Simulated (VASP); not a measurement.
Method: HSE06 screened hybrid, VASP's PBE PAW potentials (set 64) (plane waves; VASP).

VASP ran on this input.

### POSCAR
```
Ga31As32C
1
   11.5222104216     0.0000000000     0.0000000000
    0.0000000000    11.5222104216     0.0000000000
    0.0000000000     0.0000000000    11.5222104216
Ga As C
31 32 1
Direct
  0.4998999114   0.9995881602   0.9996697467
  0.7499516995   0.2496508525   0.0017081893
  0.7498380612   0.0014599688   0.2498519761
  0.9999604686   0.9999026278   0.9999758331
  0.2498631753   0.2497014988   0.9979568139
  0.4999541187   0.4998775581   0.9999374892
  0.7500682070   0.7499229005   0.9984260329
  0.2497370553   0.9978889113   0.2497631147
  0.4981010940   0.2557263702   0.2557862128
  0.7439507281   0.5015698352   0.2559703457
  0.4999902299   0.9998055539   0.4999268660
  0.7437541416   0.2560624446   0.5017718483
  0.7502968400   0.9980151606   0.7500751917
  0.9997754521   0.4998457566   0.9996051517
  0.2498171767   0.7496964237   0.0014219672
  0.9980118366   0.2497337667   0.2498942507
  0.2557234213   0.4980850509   0.2557174349
  0.5015406046   0.7437847436   0.2558730642
  0.9997484203   0.9999440899   0.4998592888
  0.2560671539   0.2557756961   0.4981456204
  0.7440483945   0.7439234157   0.4982916746
  0.2499279743   0.0013968189   0.7498775418
  0.5018620228   0.2557540664   0.7439401595
  0.7439370156   0.4982208233   0.7439867670
  0.0015490325   0.7497044560   0.2496438784
  0.9999943170   0.4998622787   0.4999433056
  0.2558317830   0.7438753379   0.5015157714
  0.0017549813   0.2495810143   0.7498171259
  0.2560578180   0.5014900197   0.7437498923
  0.4984099443   0.7438644712   0.7438591311
  0.9984887119   0.7498208610   0.7501193797
  0.6233643254   0.1283148200   0.1284955563
  0.8711507390   0.3763729646   0.1285022413
  0.8708380976   0.1285710013   0.3765537628
  0.1251865809   0.1251795572   0.1251834745
  0.3746315170   0.3746316093   0.1248208948
  0.6251134865   0.6251290533   0.1249017325
  0.8747389842   0.8747402538   0.1251865156
  0.3746516838   0.1247150719   0.3746035510
  0.6079747872   0.3915809733   0.3916385614
  0.8750682957   0.6250685626   0.3747625342
  0.6253410173   0.1246942871   0.6252472662
  0.8749883462   0.3746501595   0.6251690579
  0.8747718861   0.1251376735   0.8747198719
  0.1284601429   0.6233238267   0.1282818480
  0.3763231789   0.8709594863   0.1283918973
  0.1248717803   0.3745756508   0.3747131973
  0.3915432831   0.6078665865   0.3916322693
  0.6250517669   0.8748915541   0.3748048446
  0.1287517659   0.1283635686   0.6233243620
  0.3918830531   0.3914934730   0.6080656340
  0.6081079968   0.6078934687   0.6079761361
  0.8714931068   0.8710589349   0.6235229760
  0.3764851073   0.1283776819   0.8710499995
  0.6252160264   0.3746490596   0.8749820012
  0.8712090747   0.6234964443   0.8712463364
  0.1283412928   0.8710883754   0.3763443884
  0.1249080701   0.6251301677   0.6250905340
  0.3748644918   0.8749311207   0.6250380805
  0.1286505977   0.3763830831   0.8709409297
  0.3748778262   0.6250787101   0.8749227276
  0.6235824756   0.8709992930   0.8712089507
  0.1251755780   0.8747340427   0.8747238074
  0.4999118465   0.4999135510   0.4998139941
```

File KPOINTS:
```
Automatic mesh
0
Gamma
1 1 1
0 0 0
```

**INCAR**
```
SYSTEM  =  Ga31As32C
PREC  =  Normal; ENCUT  =  400; LREAL  =  Auto
LASPH  =  T; ISYM  =  0; NELECT  =  259.0
EDIFF  =  1E-5; NELM  =  50; NELMIN  =  4
ALGO  =  Normal; LMAXMIX  =  4
ISMEAR  =  0; SIGMA  =  0.05
GGA  =  PE; LHFCALC  =  T; AEXX  =  0.25
HFSCREEN  =  0.2; PRECFOCK  =  Fast
ISPIN  =  2; MAGMOM  =  64*0.0156; NUPDOWN  =  1
ISIF  =  0
LWAVE  =  F; LCHARG  =  F; LORBIT  =  10
```

POTCAR, in this order: Ga As C (PBE.64 set). Program: vasp_gam. Read from the step before: WAVECAR.

Output of the run:

**OSZICAR**
```
       N       E                     dE             d eps       ncg     rms          rms(c)
DAV:   1    -0.308839207942E+03   -0.30884E+03   -0.21863E+01   648   0.125E+01    0.134E+01
DAV:   2    -0.308964006870E+03   -0.12480E+00   -0.55330E-01   720   0.115E+00    0.888E+00
DAV:   3    -0.308910574335E+03    0.53433E-01   -0.36013E-02   747   0.336E-01    0.518E+00
DAV:   4    -0.308890447560E+03    0.20127E-01   -0.14357E-02   756   0.201E-01    0.294E+00
DAV:   5    -0.308884101316E+03    0.63462E-02   -0.46831E-03   738   0.111E-01    0.165E+00
DAV:   6    -0.308881973854E+03    0.21275E-02   -0.11541E-03   729   0.599E-02    0.914E-01
DAV:   7    -0.308881236697E+03    0.73716E-03   -0.31189E-04   702   0.349E-02    0.503E-01
DAV:   8    -0.308881006181E+03    0.23052E-03   -0.13663E-04   702   0.232E-02    0.272E-01
DAV:   9    -0.308880942143E+03    0.64037E-04   -0.37030E-05   576   0.126E-02    0.147E-01
DAV:  10    -0.308880927906E+03    0.14238E-04   -0.12776E-05   378   0.783E-03    0.802E-02
DAV:  11    -0.308880927954E+03   -0.47833E-07   -0.58341E-06   387   0.498E-03
   1 F= -.30888093E+03 E0= -.30888093E+03  d E =-.309637E-08  mag=     1.0000
```

### OUTCAR
```
------------------------ aborting loop because EDIFF is reached ----------------------------------------
  volume of cell :     1529.70
      direct lattice vectors                 reciprocal lattice vectors
    11.522210422  0.000000000  0.000000000     0.086788903  0.000000000  0.000000000
     0.000000000 11.522210422  0.000000000     0.000000000  0.086788903  0.000000000
     0.000000000  0.000000000 11.522210422     0.000000000  0.000000000  0.086788903
  FREE ENERGIE OF THE ION-ELECTRON SYSTEM (eV)
  ---------------------------------------------------
  free  energy   TOTEN  =      -308.8809279535 eV

  energy  without entropy=     -308.8809279504  energy(sigma->0) =     -308.88092795

  exchange ACFDT corr.  =         0.00000000  see jH, gK, PRB 81, 115126

 total charge

# of ion       s       p       d       tot
------------------------------------------
    1        1.143   1.095   0.122   2.360
    2        1.103   1.180   0.135   2.418
    3        1.103   1.180   0.135   2.418
    4        1.123   1.174   0.134   2.431
    5        1.103   1.178   0.135   2.416
    6        1.125   1.172   0.134   2.432
    7        1.103   1.180   0.135   2.418
    8        1.103   1.178   0.135   2.416
    9        1.104   1.158   0.132   2.393
   10        1.103   1.157   0.131   2.392
   11        1.125   1.173   0.135   2.432
   12        1.104   1.159   0.132   2.395
   13        1.103   1.180   0.135   2.417
   14        1.143   1.096   0.122   2.360
   15        1.103   1.181   0.135   2.419
   16        1.103   1.178   0.135   2.415
   17        1.104   1.158   0.132   2.393
   18        1.104   1.157   0.132   2.393
   19        1.143   1.095   0.122   2.360
   20        1.104   1.158   0.132   2.393
   21        1.104   1.157   0.132   2.392
   22        1.103   1.181   0.135   2.419
   23        1.104   1.158   0.132   2.394
   24        1.104   1.158   0.132   2.393
   25        1.103   1.180   0.135   2.418
   26        1.125   1.173   0.134   2.432
   27        1.104   1.157   0.132   2.392
   28        1.103   1.179   0.135   2.417
   29        1.103   1.158   0.132   2.393
   30        1.104   1.158   0.132   2.393
   31        1.103   1.181   0.135   2.419
   32        1.235   1.601   0.025   2.861
   33        1.235   1.601   0.025   2.861
   34        1.235   1.601   0.025   2.861
   35        1.228   1.615   0.025   2.868
   36        1.228   1.623   0.026   2.877
   37        1.228   1.623   0.026   2.877
   38        1.228   1.615   0.025   2.869
   39        1.228   1.623   0.026   2.877
   40        1.240   1.521   0.040   2.800
   41        1.228   1.623   0.026   2.877
   42        1.228   1.623   0.026   2.877
   43        1.228   1.623   0.026   2.877
   44        1.228   1.615   0.025   2.869
   45        1.235   1.602   0.025   2.861
   46        1.235   1.601   0.025   2.861
   47        1.228   1.623   0.026   2.877
   48        1.240   1.521   0.040   2.800
   49        1.228   1.623   0.026   2.877
   50        1.235   1.601   0.025   2.861
   51        1.240   1.521   0.040   2.800
   52        1.240   1.521   0.040   2.800
   53        1.235   1.602   0.025   2.861
   54        1.235   1.601   0.025   2.861
   55        1.228   1.623   0.026   2.877
   56        1.235   1.602   0.025   2.862
   57        1.235   1.601   0.025   2.861
   58        1.228   1.623   0.026   2.878
   59        1.228   1.623   0.026   2.877
   60        1.235   1.601   0.025   2.861
   61        1.228   1.623   0.026   2.877
   62        1.235   1.602   0.025   2.861
   63        1.228   1.615   0.025   2.869
   64        0.961   1.227   0.000   2.187
--------------------------------------------------
tot         74.783  88.493   4.977 168.253

 magnetization (x)

# of ion       s       p       d       tot
------------------------------------------
    1        0.004  -0.001   0.000   0.003
    2        0.007   0.002   0.000   0.009
    3        0.007   0.002   0.000   0.009
    4        0.046   0.003  -0.000   0.048
    5        0.007   0.002   0.000   0.009
    6        0.051   0.002  -0.001   0.053
    7        0.007   0.002   0.000   0.009
    8        0.007   0.002   0.000   0.009
    9        0.004   0.003   0.001   0.008
   10        0.004   0.003   0.001   0.008
   11        0.051   0.002  -0.001   0.053
   12        0.004   0.003   0.001   0.008
   13        0.007   0.002   0.000   0.009
   14        0.004  -0.001   0.000   0.003
   15        0.007   0.002   0.000   0.009
   16        0.007   0.002   0.000   0.009
   17        0.004   0.003   0.001   0.008
   18        0.004   0.003   0.001   0.008
   19        0.004  -0.001   0.000   0.003
   20        0.004   0.003   0.001   0.008
   21        0.004   0.003   0.001   0.008
...
```
(Selected blocks of OUTCAR.)

File OUTCAR:
```
 val. band max:        2.9575463315   @ k =   0.0000   0.0000   0.0000

 cond. band min:       3.2241042086   @ k =   0.0000   0.0000   0.0000


 Fermi energy:         3.1578021677

 spin component 1

 k-point     1 :       0.0000    0.0000    0.0000
  band No.  band energies     occupation
      1     -12.7423      1.00000
      2     -11.4694      1.00000
      3     -10.7508      1.00000
      4     -10.7505      1.00000
      5     -10.7499      1.00000
      6     -10.7065      1.00000
      7     -10.7064      1.00000
      8     -10.4595      1.00000
      9     -10.1450      1.00000
     10     -10.1446      1.00000
     11     -10.1444      1.00000
     12     -10.0643      1.00000
     13     -10.0639      1.00000
     14     -10.0632      1.00000
     15     -10.0573      1.00000
     16     -10.0570      1.00000
     17     -10.0567      1.00000
     18     -10.0001      1.00000
     19      -9.9990      1.00000
     20      -9.9626      1.00000
     21      -9.9626      1.00000
     22      -9.9613      1.00000
     23      -9.9421      1.00000
     24      -9.3332      1.00000
     25      -9.3317      1.00000
     26      -9.3316      1.00000
     27      -9.1902      1.00000
     28      -9.1901      1.00000
     29      -9.1883      1.00000
     30      -9.1760      1.00000
     31      -9.1758      1.00000
     32      -9.1749      1.00000
     33      -7.4788      1.00000
     34      -5.2413      1.00000
     35      -5.2409      1.00000
     36      -5.1658      1.00000
     37      -5.0752      1.00000
     38      -5.0749      1.00000
     39      -5.0746      1.00000
     40      -5.0323      1.00000
     41      -5.0312      1.00000
     42      -5.0308      1.00000
     43      -5.0019      1.00000
     44      -4.9917      1.00000
     45      -4.9913      1.00000
     46      -4.4590      1.00000
     47      -4.2396      1.00000
     48      -4.2387      1.00000
     49      -4.2384      1.00000
...
```

The cell is charged, with a uniform compensating background. The supercell is sampled at Γ alone, which is coarse: total energies, pressure and levels can be off, energies of defects by several tenths of an eV.

The cell is a supercell with a defect, built from GaAs (zinc blende): C_Ga, charge -2. Three electrons lie above the host's filled valence bands. The unpaired one is spread over the whole cell, with hardly any of its moment on C, as in a conduction-band state, so this is not a charge state bound at the defect. The "val. band max" and "cond. band min" printed are the highest filled and lowest empty levels of this cell, not the band edges of GaAs. The cell's shape comes from a PBE relaxation.
